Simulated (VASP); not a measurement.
BaMgAlGe2 (a cell with a defect), 5 atoms in the cell. The cell holds a defect, 5 atoms: a = 4.862 Å, b = 4.679 Å, c = 6.614 Å, α = 68.18°, β = 70.30°, γ = 89.70°. The cell was built by a generator and needn't be a form met in nature.

| Item | Value |
| --- | --- |
| Program | VASP 6.6.1 |
| Task | single point |
| Functional | PBE |
| Potentials or basis | VASP PAW PBE potentials, release 64 (Mg, Al, Ge_d, Ba_sv) |
| Cutoff | 520 eV |
| k mesh | 3 × 4 × 3 |
| Occupations | tetrahedron |
| Spin | no spin polarisation |
| Dipole correction | no |
| Further INCAR settings | ALGO = Normal; EDIFF = 1e-06; NBANDS = 30 |

Potentials or basis: VASP PAW PBE potentials, release 64 (Mg, Al, Ge_d, Ba_sv).

The run is started by

```bash
$ cat potpaw_PBE.64/Mg/POTCAR potpaw_PBE.64/Al/POTCAR potpaw_PBE.64/Ge_d/POTCAR potpaw_PBE.64/Ba_sv/POTCAR > POTCAR
$ mpirun -np 1 vasp_std > vasp.out
```

Hardware: 1 thread of AMD EPYC 9R45 (Zen 5) (shared host).

Problem. How long does it take, and how much memory?

Solution. Wall time 47 s on 1 thread of AMD EPYC 9R45 (Zen 5), with other jobs on the host, peak memory 0.26 GiB. Counts: scf iterations 15, k points 19.
